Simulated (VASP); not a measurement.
These are PBEsol GGA, VASP's PBE PAW potentials (set 64) (plane waves; VASP 6.6.1) values and carry that method's errors. For the alloy's cell: Numerical set-up: 400 eV cut-off, 15×15×4 Γ-centred mesh, tetrahedra with Blöchl corrections, potentials Rh_pv Ir.

| end member | E (eV/atom) | V (Å³/atom) | gap (eV) |
|---|---|---|---|
| Ir (fcc) | -9.8195 | 14.08 | 0.00 |
| Rh (fcc) | -8.1373 | 13.45 | 0.00 |

An ordered cell with a fraction 0.25 of the second end member relaxes to

```yaml
crystal:
  lattice:
    - [0.00000, 1.90898, 1.90898]
    - [1.90898, 0.00000, 1.90898]
    - [7.63548, 7.63548, 0.00044]
  atoms:
    - { symbol: Rh, position: [0.00000, 0.00000, 0.00000] }
    - { symbol: Ir, position: [0.00071, 0.00071, 0.24947] }
    - { symbol: Ir, position: [0.00000, 0.00000, 0.50000] }
    - { symbol: Ir, position: [0.99929, 0.99929, 0.75053] }
```

Unless said otherwise, spin-orbit coupling is left out, though it shifts the bands of the heavy elements here.

Problem. Estimate the mixing energy, the deviation from a linear volume and the gap.

Solution. Its energy is -9.4129 eV/atom, so the mixing energy is -14 meV/atom. The volume of 13.91 Å³/atom lies -0.1 % from the linear mean. The cell is without a gap at this level.
